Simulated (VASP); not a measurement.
A convergence study with VASP on ZnO (wurtzite): one setting is varied, all else stays as given below, so the limit is that of these other settings. Each run relaxes cell and ions from the cell shown. The basis is that of the starting cell, so low cut-offs carry a Pulay error.

```
ZnO
1.0
    1.62500    -2.81458     0.00000
    1.62500     2.81458     0.00000
    0.00000     0.00000     5.21000
Zn O
2 2
Direct
  0.66667   0.33333   0.50000
  0.33333   0.66667   0.00000
  0.66667   0.33333   0.88200
  0.33333   0.66667   0.38200
```

The numbers are results of LDA (Ceperley-Alder, Perdew-Zunger), VASP's LDA PAW potentials (set 64) (plane waves; VASP), not measurements. The tightest run used: 800 eV cut-off, 7×7×4 Γ-centred mesh, Gaussian smearing of 0.050 eV, potentials Zn O.

Q: The settings run are ENCUT = 250; ENCUT = 300; ENCUT = 350; ENCUT = 400; ENCUT = 450; ENCUT = 500; ENCUT = 550; ENCUT = 600; ENCUT = 650; ENCUT = 750; ENCUT = 800. From which on does the relaxed volume stay within 0.1 Å³/atom of the tightest run?

A: From ENCUT = 450 on: it is off by 0.040 there and by no more than 0.1 in any finer run, while ENCUT = 400 is off by 0.209.
```
setting      relaxed volume (Å³/atom)  E (eV/atom)  plane waves  difference judged (Å³/atom)
-----------  ------------------------  -----------  -----------  ---------------------------
ENCUT = 250                     9.491      -6.0815          446                        1.932
ENCUT = 300                    10.321      -5.5631          573                        1.102
ENCUT = 350                    10.857      -5.3660          720                        0.566
ENCUT = 400                    11.214      -5.3132          878                        0.209
ENCUT = 450                    11.384      -5.2946         1087                        0.040
ENCUT = 500                    11.423      -5.2900         1224                        0.000
ENCUT = 550                    11.416      -5.2904         1412                        0.008
ENCUT = 600                    11.405      -5.2917         1616                        0.018
ENCUT = 650                    11.405      -5.2927         1822                        0.019
ENCUT = 750                    11.418      -5.2933         2243                        0.005
ENCUT = 800                    11.423      -5.2933         2468                        0.000
```

Left out are rungs that failed or repeat a setting and relaxations that didn't move; long series are thinned to 24 rows.

The compound is ZnO in the wurtzite structure.
